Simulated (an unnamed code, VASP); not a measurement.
# Cross-check of KMgCO3F between VASP and the unnamed code, part 2 of 3

Aim: how closely do two programs agree when they are given the same cell, functional and k mesh? The cell is generated by rule, not measured, and may not be a known phase. The cell is taken from a series of runs on this material, whose earlier steps may have relaxed, scaled, displaced or heated it; both programs get it as it stands.

VASP 6.6.1 and the unnamed code.

So far: Set-up; VASP: zone-centre phonons, PBEsol.

## 2. VASP: zone-centre phonons, PBEsol (continued)

Level of this step: PBEsol; plane waves and PAW (K_sv, Mg, C, O, F); invented cell (VASP).

Parts of OUTCAR (step 2):

```text
ion  position               nearest neighbor table
   1  0.000  0.000  0.000-   4 2.57   4 2.57   5 2.57   5 2.57   6 2.57   6 2.57   2 3.51   2 3.51
                             2 3.51   2 3.51   2 3.51   2 3.51
   2  0.667  0.333  0.500-   7 2.01   7 2.01   6 2.50   4 2.50   5 2.50   5 2.50   6 2.50   4 2.50
                             1 3.51   1 3.51   1 3.51   1 3.51   1 3.51   1 3.51
   3  0.333  0.667  0.500-   5 1.28   4 1.28   6 1.28
   4  0.185  0.370  0.500-   3 1.28   2 2.50   2 2.50   1 2.57   1 2.57
   5  0.185  0.815  0.500-   3 1.28   2 2.50   2 2.50   1 2.57   1 2.57
   6  0.630  0.815  0.500-   3 1.28   2 2.50   2 2.50   1 2.57   1 2.57
   7  0.667  0.333  0.000-   2 2.01   2 2.01

  LATTYP: Found a hexagonal cell.
 ALAT       =     4.9848381654
 C/A-ratio  =     0.8077290134

 Subroutine GETGRP returns: Found 12 space group operations
 (whereof 12 operations were pure point group operations)

The static configuration has the point symmetry D_3h.

 Found     35 irreducible k-points:

   k-points           NKPTS =     35   k-points in BZ     NKDIM =     35   number of bands    NBANDS=     27

   dimension x,y,z NGX =    40 NGY =   40 NGZ =   32
   dimension x,y,z NGXF=    80 NGYF=   80 NGZF=   64

   ENCUT  =  600.0 eV  44.10 Ry    6.64 a.u.   9.96  9.96  8.04*2*pi/ulx,y,z

   NELECT =      40.0000    total number of electrons

 k-points in reciprocal lattice and weights: Automatic mesh
   0.00000000  0.00000000  0.00000000       0.003
   0.16666667 -0.00000000  0.00000000       0.021
   0.33333333  0.00000000  0.00000000       0.021
   0.50000000  0.00000000  0.00000000       0.010
   0.16666667  0.16666667  0.00000000       0.021
   0.33333333  0.16666667  0.00000000       0.042
   0.33333333  0.33333333  0.00000000       0.007
   0.00000000  0.00000000  0.12500000       0.007
   0.16666667 -0.00000000  0.12500000       0.042
[...]
0.33333333  0.16666667  0.50000000       0.042
   0.33333333  0.33333333  0.50000000       0.007

 average (electrostatic) potential at core
       1 -33.3465       2 -39.3093       3 -55.7489       4 -73.4398       5 -73.4398
       6 -73.4398       7 -77.6128

[...]
Eigenvectors and eigenvalues of the dynamical matrix
 ----------------------------------------------------

   1 f  =   45.955504 THz   288.746946 2PiTHz 1532.910603 cm-1   190.056607 meV
             X         Y         Z           dx          dy          dz
      0.000000  0.000000  0.000000     0.004996    0.001578    0.000000
      2.492418  1.439000  2.013199     0.007842    0.002477    0.000000
     -0.000002  2.877998  2.013199    -0.806705   -0.254791   -0.000000
     -0.000001  1.596256  2.013199     0.043285    0.130382   -0.000000
     -1.110023  3.518868  2.013199     0.269891   -0.117160   -0.000000
      1.110019  3.518869  2.013199     0.370966    0.202858   -0.000000
      2.492418  1.439000  0.000000    -0.002351   -0.000743   -0.000000

   2 f  =   45.955504 THz   288.746946 2PiTHz 1532.910603 cm-1   190.056607 meV
             X         Y         Z           dx          dy          dz
      0.000000  0.000000  0.000000     0.001578   -0.004996   -0.000000
      2.492418  1.439000  2.013199     0.002477   -0.007842   -0.000000
     -0.000002  2.877998  2.013199    -0.254791    0.806705    0.000000
     -0.000001  1.596256  2.013199     0.013671   -0.412810    0.000000
     -1.110023  3.518868  2.013199     0.261213   -0.186203    0.000000
      1.110019  3.518869  2.013199    -0.058805   -0.085129    0.000000
      2.492418  1.439000  0.000000    -0.000743    0.002351    0.000000

   3 f  =   33.843616 THz   212.645708 2PiTHz 1128.901500 cm-1   139.965884 meV
             X         Y         Z           dx          dy          dz
      0.000000  0.000000  0.000000     0.000000    0.000000   -0.000000
      2.492418  1.439000  2.013199     0.000000    0.000000   -0.000000
     -0.000002  2.877998  2.013199    -0.000000   -0.000000    0.000000
     -0.000001  1.596256  2.013199    -0.000000    0.577350    0.000000
     -1.110023  3.518868  2.013199     0.500000   -0.288675    0.000000
      1.110019  3.518869  2.013199    -0.500000   -0.288675   -0.000000
      2.492418  1.439000  0.000000    -0.000000   -0.000000    0.000000

   4 f  =   24.411550 THz   153.382291 2PiTHz  814.281650 cm-1   100.958012 meV
             X         Y         Z           dx          dy          dz
      0.000000  0.000000  0.000000    -0.000000   -0.000000   -0.014390
      2.492418  1.439000  2.013199    -0.000000   -0.000000   -0.022535
     -0.000002  2.877998  2.013199     0.000000    0.000000   -0.878446
     -0.000001  1.596256  2.013199    -0.000000    0.000000    0.275345
     -1.110023  3.518868  2.013199    -0.000000   -0.000000    0.275345
      1.110019  3.518869  2.013199     0.000000   -0.000000    0.275345
      2.492418  1.439000  0.000000     0.000000    0.000000   -0.013166

   5 f  =   20.637599 THz   129.669858 2PiTHz  688.396202 cm-1    85.350213 meV
             X         Y         Z           dx          dy          dz
      0.000000  0.000000  0.000000     0.034594    0.010922   -0.000000
      2.492418  1.439000  2.013199     0.077397    0.024435    0.000000
     -0.000002  2.877998  2.013199    -0.309592   -0.097742   -0.000000
     -0.000001  1.596256  2.013199     0.566908   -0.146541   -0.000000
     -1.110023  3.518868  2.013199    -0.065438    0.544065    0.000000
      1.110019  3.518869  2.013199    -0.347347   -0.348865   -0.000000
      2.492418  1.439000  0.000000    -0.032914   -0.010391    0.000000

   6 f  =   20.637599 THz   129.669858 2PiTHz  688.396202 cm-1    85.350213 meV
             X         Y         Z           dx          dy          dz
      0.000000  0.000000  0.000000     0.010922   -0.034594   -0.000000
      2.492418  1.439000  2.013199     0.024435   -0.077397    0.000000
     -0.000002  2.877998  2.013199    -0.097742    0.309592    0.000000
     -0.000001  1.596256  2.013199     0.178980    0.464159    0.000000
     -1.110023  3.518868  2.013199    -0.511626   -0.168186   -0.000000
      1.110019  3.518869  2.013199     0.381305   -0.450096    0.000000
      2.492418  1.439000  0.000000    -0.010391    0.032914   -0.000000

   7 f  =   12.370976 THz    77.729135 2PiTHz  412.651344 cm-1    51.162223 meV
             X         Y         Z           dx          dy          dz
      0.000000  0.000000  0.000000     0.000000   -0.000000    0.025602
      2.492418  1.439000  2.013199    -0.000000    0.000000   -0.643783
     -0.000002  2.877998  2.013199    -0.000000   -0.000000   -0.015230
     -0.000001  1.596256  2.013199     0.000000    0.000000   -0.021140
     -1.110023  3.518868  2.013199     0.000000   -0.000000   -0.021140
      1.110019  3.518869  2.013199    -0.000000    0.000000   -0.021140
      2.492418  1.439000  0.000000     0.000000   -0.000000    0.763751

   8 f  =    8.645070 THz    54.318580 2PiTHz  288.368510 cm-1    35.753122 meV
             X         Y         Z           dx          dy          dz
      0.000000  0.000000  0.000000     0.000000   -0.000000   -0.662230
      2.492418  1.439000  2.013199    -0.000000    0.000000   -0.192623
     -0.000002  2.877998  2.013199    -0.000000    0.000000    0.355277
     -0.000001  1.596256  2.013199     0.000000    0.000000    0.359382
     -1.110023  3.518868  2.013199     0.000000    0.000000    0.359382
      1.110019  3.518869  2.013199    -0.000000    0.000000    0.359382
      2.492418  1.439000  0.000000     0.000000   -0.000000   -0.103240

   9 f  =    6.624875 THz    41.625317 2PiTHz  220.982042 cm-1    27.398269 meV
             X         Y         Z           dx          dy          dz
      0.000000  0.000000  0.000000     0.377552    0.119182    0.000000
      2.492418  1.439000  2.013199    -0.353472   -0.111580   -0.000000
     -0.000002  2.877998  2.013199    -0.205627   -0.064910    0.000000
     -0.000001  1.596256  2.013199    -0.228989   -0.075743    0.000000
     -1.110023  3.518868  2.013199    -0.235708   -0.068406    0.000000
      1.110019  3.518869  2.013199    -0.238703   -0.077893    0.000000
      2.492418  1.439000  0.000000     0.659241    0.208102   -0.000000

  10 f  =    6.624875 THz    41.625317 2PiTHz  220.982042 cm-1    27.398269 meV
             X         Y         Z           dx          dy          dz
      0.000000  0.000000  0.000000     0.119182   -0.377552    0.000000
      2.492418  1.439000  2.013199    -0.111580    0.353472   -0.000000
     -0.000002  2.877998  2.013199    -0.064910    0.205627    0.000000
     -0.000001  1.596256  2.013199    -0.072285    0.239944   -0.000000
     -1.110023  3.518868  2.013199    -0.079622    0.233225    0.000000
      1.110019  3.518869  2.013199    -0.070135    0.230230    0.000000
      2.492418  1.439000  0.000000     0.208102   -0.659241   -0.000000

  11 f  =    6.586037 THz    41.381291 2PiTHz  219.686546 cm-1    27.237648 meV
             X         Y         Z           dx          dy          dz
      0.000000  0.000000  0.000000    -0.000000    0.000000    0.533981
      2.492418  1.439000  2.013199     0.000000   -0.000000   -0.614402
     -0.000002  2.877998  2.013199     0.000000   -0.000000    0.132053
     -0.000001  1.596256  2.013199     0.000000   -0.000000    0.124640
     -1.110023  3.518868  2.013199     0.000000   -0.000000    0.124640
      1.110019  3.518869  2.013199     0.000000   -0.000000    0.124640
      2.492418  1.439000  0.000000    -0.000000    0.000000   -0.522810

  12 f  =    6.208376 THz    39.008374 2PiTHz  207.089117 cm-1    25.675767 meV
             X         Y         Z           dx          dy          dz
      0.000000  0.000000  0.000000    -0.000000    0.000000    0.000000
      2.492418  1.439000  2.013199     0.000000   -0.000000   -0.000000
     -0.000002  2.877998  2.013199     0.000000   -0.000000   -0.000000
     -0.000001  1.596256  2.013199     0.000000   -0.000000   -0.391159
    [... 91 further lines ...]
      1.110019  3.518869  2.013199     0.288675   -0.500000   -0.000000
      2.492418  1.439000  0.000000    -0.000000    0.000000    0.000000

 MACROSCOPIC STATIC DIELECTRIC TENSOR IONIC CONTRIBUTION
 ------------------------------------------------------
           2.499093     0.000000    -0.000000
           0.000000     2.499093     0.000000
          -0.000000     0.000000     1.747112
 ------------------------------------------------------

 ELASTIC MODULI CONTR FROM IONIC RELAXATION (kBar)
 Direction    XX          YY          ZZ          XY          YZ          ZX
 --------------------------------------------------------------------------------
 XX       -1909.0734   -509.3987    141.0756     -0.0000      0.0000      0.0000
 YY        -509.3987  -1909.0734    141.0756     -0.0000     -0.0000     -0.0000
 ZZ         141.0756    141.0756    -16.4586      0.0000     -0.0000      0.0000
 XY          -0.0000     -0.0000      0.0000   -699.8373     -0.0000      0.0000
 YZ           0.0000     -0.0000     -0.0000     -0.0000   -197.5006     -0.0000
 ZX           0.0000     -0.0000      0.0000      0.0000     -0.0000   -196.4933
 --------------------------------------------------------------------------------

 PIEZOELECTRIC TENSOR IONIC CONTR  for field in x, y, z        (C/m^2)
          XX          YY          ZZ          XY          YZ          ZX
  --------------------------------------------------------------------------------
  x     0.00000    -0.00000     0.00000    -0.11254    -0.00000     0.00000
  y    -0.11254     0.11254     0.00000    -0.00000     0.00000     0.00000
  z     0.00000     0.00000    -0.00000     0.00000    -0.00000    -0.00000
```

With imaginary modes the cell is no minimum, so the ionic parts of its dielectric, piezoelectric and elastic tensors have no meaning. The PAW data sets were made with PBE, which is usual practice but a small mismatch for other functionals.

(Part 2 of 3 ends here.)

[Lines on the potential files, build, host, timing and source positions are cut from VASP's logs without a mark.]

[Logs are printed without paths, hosts, clocks, repeated set-up lines and the standing remarks that a program may print on its own settings, such as how far it seeks lower states.]

[Hosts, paths, dates, database ids (printed as entryN), source tags and the programs' standing remarks are cut or masked in the printed files.]

[VASP runs that did not converge can be left out without a line of their own.]
